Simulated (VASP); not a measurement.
Calculation: PBE GGA, VASP's PBE PAW potentials (set 64) (plane waves; VASP).

VASP ran on this input.

### KPOINTS
```
Automatic mesh
0
Gamma
18 18 1
0 0 0
```

**POSCAR**
```
TiS2 monolayer
1
    3.4117164722    -0.0000000000     0.0000000000
   -1.7058582362     2.9546335090     0.0000000000
    0.0000000000     0.0000000000    20.8232127946
S Ti
2 1
Direct
  0.6666670000   0.3333330000   0.4244030000
  0.3333330000   0.6666670000   0.5755970000
  0.0000000000   0.0000000000   0.5000000000
```

**INCAR**
```
! general
SYSTEM   =  TiS2 monolayer
PREC     =  Normal
ENCUT    =  400
LREAL    =  .False.   ! projection in real space or not
LASPH    =  .True.

! electronic loop
EDIFF    =  1E-5
NELM     =  100   ! most electronic steps
NELMIN   =  4
ALGO     =  Normal   ! blocked Davidson
LMAXMIX  =  4   ! l cut-off of mixed one-centre charges

! smearing
ISMEAR   =  1   ! Methfessel-Paxton
SIGMA    =  0.1   ! width (eV)

! functional
GGA      =  PE   ! PBE

! ions
IBRION   =  2   ! conjugate gradients
NSW      =  50
ISIF     =  4   ! ions and shape, fixed volume
EDIFFG   =  -0.03   ! ionic stop

! output
LWAVE    =  .True.
LCHARG   =  .False.
```

POTCAR, in this order: S Ti_sv (PBE.64 set). Program: vasp_std.

Output

OSZICAR:
```
...
DAV:  19    -0.196893181833E+02   -0.32788E-04   -0.45261E-06   872   0.126E-02    0.260E-03
DAV:  20    -0.196893222882E+02   -0.41049E-05   -0.13577E-06   784   0.865E-03
   1 F= -.19689322E+02 E0= -.19689407E+02  d E =-.196893E+02
       N       E                     dE             d eps       ncg     rms          rms(c)
DAV:   1    -0.200208212204E+02   -0.33150E+00   -0.18411E+01  1184   0.434E+01    0.339E+00
DAV:   2    -0.199944805110E+02    0.26341E-01   -0.20379E+00  1272   0.967E+00    0.213E+00
DAV:   3    -0.199606189803E+02    0.33862E-01   -0.10950E+00  1632   0.789E+00    0.190E+00
DAV:   4    -0.199199520078E+02    0.40667E-01   -0.15638E-01  1592   0.298E+00    0.855E-01
DAV:   5    -0.199088018947E+02    0.11150E-01   -0.36335E-02  1568   0.134E+00    0.189E-01
DAV:   6    -0.199086995115E+02    0.10238E-03   -0.55738E-03  1408   0.572E-01    0.904E-02
DAV:   7    -0.199089741924E+02   -0.27468E-03   -0.80918E-04  1224   0.171E-01    0.589E-02
DAV:   8    -0.199091650435E+02   -0.19085E-03   -0.16920E-04  1704   0.649E-02    0.340E-02
DAV:   9    -0.199097580031E+02   -0.59296E-03   -0.68694E-04  1208   0.112E-01    0.208E-02
DAV:  10    -0.199098850319E+02   -0.12703E-03   -0.58242E-05  1424   0.427E-02    0.858E-03
DAV:  11    -0.199100046673E+02   -0.11964E-03   -0.61206E-05  1280   0.349E-02    0.895E-03
DAV:  12    -0.199100261252E+02   -0.21458E-04   -0.14749E-05   872   0.252E-02    0.526E-03
DAV:  13    -0.199100353808E+02   -0.92556E-05   -0.57928E-06   960   0.159E-02
   2 F= -.19910035E+02 E0= -.19910201E+02  d E =-.220713E+00
       N       E                     dE             d eps       ncg     rms          rms(c)
DAV:   1    -0.199369391748E+02   -0.26913E-01   -0.19433E+00  1184   0.142E+01    0.991E-01
DAV:   2    -0.199312595201E+02    0.56797E-02   -0.22750E-01  1200   0.321E+00    0.708E-01
DAV:   3    -0.199265242485E+02    0.47353E-02   -0.92034E-02  1536   0.237E+00    0.523E-01
DAV:   4    -0.199228140340E+02    0.37102E-02   -0.86774E-03  1528   0.755E-01    0.217E-01
DAV:   5    -0.199219744970E+02    0.83954E-03   -0.25403E-03  1680   0.340E-01    0.477E-02
DAV:   6    -0.199220865165E+02   -0.11202E-03   -0.14023E-04  1352   0.106E-01    0.292E-02
DAV:   7    -0.199222635820E+02   -0.17707E-03   -0.10316E-04  1216   0.530E-02    0.117E-02
DAV:   8    -0.199223623223E+02   -0.98740E-04   -0.14153E-05  1080   0.211E-02    0.723E-03
DAV:   9    -0.199225711431E+02   -0.20882E-03   -0.93863E-05  1360   0.373E-02    0.351E-03
DAV:  10    -0.199226060235E+02   -0.34880E-04   -0.75481E-06  1016   0.136E-02    0.342E-03
DAV:  11    -0.199226141533E+02   -0.81298E-05   -0.80580E-07   624   0.557E-03
   3 F= -.19922614E+02 E0= -.19922864E+02  d E =-.233292E+00
       N       E                     dE             d eps       ncg     rms          rms(c)
DAV:   1    -0.199227824667E+02   -0.17644E-03   -0.13114E-02  1184   0.117E+00    0.817E-02
DAV:   2    -0.199227410582E+02    0.41408E-04   -0.16675E-03  1208   0.275E-01    0.629E-02
DAV:   3    -0.199227014331E+02    0.39625E-04   -0.58843E-04  1520   0.189E-01    0.401E-02
DAV:   4    -0.199226768628E+02    0.24570E-04   -0.43935E-05  1144   0.556E-02    0.165E-02
DAV:   5    -0.199226687476E+02    0.81152E-05   -0.14277E-05   800   0.272E-02
   4 F= -.19922669E+02 E0= -.19922917E+02  d E =-.233346E+00
       N       E                     dE             d eps       ncg     rms          rms(c)
DAV:   1    -0.199520473238E+02   -0.29370E-01   -0.14618E+00  1184   0.116E+01    0.115E+00
DAV:   2    -0.199465436356E+02    0.55037E-02   -0.23857E-01  1264   0.374E+00    0.857E-01
DAV:   3    -0.199380212890E+02    0.85223E-02   -0.78027E-02  1552   0.226E+00    0.317E-01
DAV:   4    -0.199354366220E+02    0.25847E-02   -0.13505E-02  1456   0.796E-01    0.224E-01
DAV:   5    -0.199347470300E+02    0.68959E-03   -0.26730E-03  1600   0.407E-01    0.369E-02
DAV:   6    -0.199346785668E+02    0.68463E-04   -0.10823E-04  1456   0.842E-02    0.225E-02
DAV:   7    -0.199346652444E+02    0.13322E-04   -0.37899E-05  1248   0.311E-02    0.893E-03
DAV:   8    -0.199346913164E+02   -0.26072E-04   -0.91512E-06   672   0.192E-02    0.772E-03
DAV:   9    -0.199347966715E+02   -0.10536E-03   -0.52535E-05  1224   0.263E-02    0.415E-03
DAV:  10    -0.199348289915E+02   -0.32320E-04   -0.16462E-06   800   0.864E-03    0.353E-03
DAV:  11    -0.199348707935E+02   -0.41802E-04   -0.20024E-06   920   0.756E-03    0.191E-03
DAV:  12    -0.199348857689E+02   -0.14975E-04   -0.68476E-07   736   0.554E-03    0.732E-04
DAV:  13    -0.199348960530E+02   -0.10284E-04   -0.55407E-07   824   0.305E-03    0.545E-04
DAV:  14    -0.199348968875E+02   -0.83450E-06   -0.39980E-08   592   0.100E-03
   5 F= -.19934897E+02 E0= -.19935139E+02  d E =-.122281E-01
       N       E                     dE             d eps       ncg     rms          rms(c)
DAV:   1    -0.200859704861E+02   -0.15107E+00   -0.11646E+01  1184   0.326E+01    0.356E+00
DAV:   2    -0.200536394106E+02    0.32331E-01   -0.21367E+00  1312   0.114E+01    0.254E+00
DAV:   3    -0.199742816582E+02    0.79358E-01   -0.63636E-01  1440   0.669E+00    0.859E-01
DAV:   4    -0.199564792119E+02    0.17802E-01   -0.88431E-02  1352   0.214E+00    0.685E-01
DAV:   5    -0.199503227748E+02    0.61564E-02   -0.22193E-02  1608   0.118E+00    0.104E-01
DAV:   6    -0.199496549187E+02    0.66786E-03   -0.85144E-04  1456   0.256E-01    0.532E-02
DAV:   7    -0.199492649476E+02    0.38997E-03   -0.25345E-04  1400   0.889E-02    0.312E-02
DAV:   8    -0.199491789884E+02    0.85959E-04   -0.15740E-04  1448   0.593E-02    0.224E-02
DAV:   9    -0.199494521291E+02   -0.27314E-03   -0.18822E-04  1280   0.772E-02    0.146E-02
DAV:  10    -0.199495813745E+02   -0.12925E-03   -0.30472E-05  1208   0.369E-02    0.174E-02
DAV:  11    -0.199497117041E+02   -0.13033E-03   -0.64343E-06   952   0.143E-02    0.323E-03
DAV:  12    -0.199497676911E+02   -0.55987E-04   -0.38662E-06   856   0.142E-02    0.492E-03
DAV:  13    -0.199498154814E+02   -0.47790E-04   -0.28346E-06   920   0.121E-02    0.165E-03
DAV:  14    -0.199498274674E+02   -0.11986E-04   -0.73152E-07   776   0.466E-03    0.162E-03
DAV:  15    -0.199498330204E+02   -0.55530E-05   -0.51205E-07   592   0.443E-03
   6 F= -.19949833E+02 E0= -.19949989E+02  d E =-.271643E-01
       N       E                     dE             d eps       ncg     rms          rms(c)
DAV:   1    -0.199591687092E+02   -0.93412E-02   -0.37720E-01  1272   0.733E+00    0.582E-01
DAV:   2    -0.199555879821E+02    0.35807E-02   -0.82288E-02  1400   0.207E+00    0.528E-01
DAV:   3    -0.199522430599E+02    0.33449E-02   -0.31657E-02  1536   0.138E+00    0.228E-01
DAV:   4    -0.199510487247E+02    0.11943E-02   -0.24332E-03  1568   0.377E-01    0.693E-02
DAV:   5    -0.199509276696E+02    0.12106E-03   -0.62347E-04  1648   0.172E-01    0.299E-02
DAV:   6    -0.199508890890E+02    0.38581E-04   -0.70583E-05  1344   0.649E-02    0.152E-02
DAV:   7    -0.199508806695E+02    0.84196E-05   -0.28632E-05  1128   0.278E-02
   7 F= -.19950881E+02 E0= -.19950951E+02  d E =-.104765E-02
       N       E                     dE             d eps       ncg     rms          rms(c)
DAV:   1    -0.199513242995E+02   -0.43521E-03   -0.18276E-02  1224   0.161E+00    0.128E-01
DAV:   2    -0.199512071019E+02    0.11720E-03   -0.36142E-03  1376   0.436E-01    0.113E-01
DAV:   3    -0.199510766189E+02    0.13048E-03   -0.15114E-03  1552   0.300E-01    0.530E-02
DAV:   4    -0.199510664835E+02    0.10135E-04   -0.12289E-04  1584   0.870E-02    0.142E-02
DAV:   5    -0.199510801340E+02   -0.13650E-04   -0.25973E-05  1072   0.368E-02    0.658E-03
DAV:   6    -0.199510903095E+02   -0.10176E-04   -0.31837E-06   600   0.175E-02    0.393E-03
DAV:   7    -0.199511026378E+02   -0.12328E-04   -0.13803E-06   760   0.904E-03    0.155E-03
DAV:   8    -0.199511100324E+02   -0.73946E-05   -0.46377E-07   592   0.550E-03
   8 F= -.19951110E+02 E0= -.19951195E+02  d E =-.127701E-02
```

File OUTCAR:
```
------------------------ aborting loop because EDIFF is reached ----------------------------------------
  FORCE on cell =-STRESS in cart. coord.  units (eV):
  Direction    XX          YY          ZZ          XY          YZ          ZX
  --------------------------------------------------------------------------------------
  Total       -0.1203348     -0.1203349     -0.1031226      0.0000000     -0.0000000     -0.0000000
  in kB       -0.9184969     -0.9184970     -0.7871185      0.0000000     -0.0000000     -0.0000000
  external PRESSURE =      -0.8747041 kB  Pullay stress =       0.0000000 kB
  volume of cell :      209.91
      direct lattice vectors                 reciprocal lattice vectors
     3.417826947  0.000000000 -0.000000000     0.292583567  0.168923186  0.000000000
    -1.708913473  2.959925227 -0.000000000    -0.000000000  0.337846372  0.000000000
    -0.000000000 -0.000000000 20.748823621     0.000000000  0.000000000  0.048195503
  FREE ENERGIE OF THE ION-ELECTRON SYSTEM (eV)
  ---------------------------------------------------
  free  energy   TOTEN  =       -19.9511100324 eV

  energy  without entropy=      -19.9513643857  energy(sigma->0) =      -19.95119482

 reached required accuracy - stopping structural energy minimisation
```
(Selected blocks of OUTCAR.)

CONTCAR:
```
TiS2 monolayer
   1.00000000000000
     3.4178269466622577    0.0000000000168749   -0.0000000000000000
    -1.7089134734166938    2.9599252265880716   -0.0000000000000000
    -0.0000000000000000   -0.0000000000000000   20.7488236210807919
  S               Ti
     2     1
Direct
     0.6666669999999968    0.3333330000000032    0.4316255745888910
     0.3333330000000032    0.6666669999999968    0.5683744254111091
     0.0000000000000000    0.0000000000000000    0.5000000000000000
```

The cell is a sheet with vacuum, built from TiS2 (1T layered).
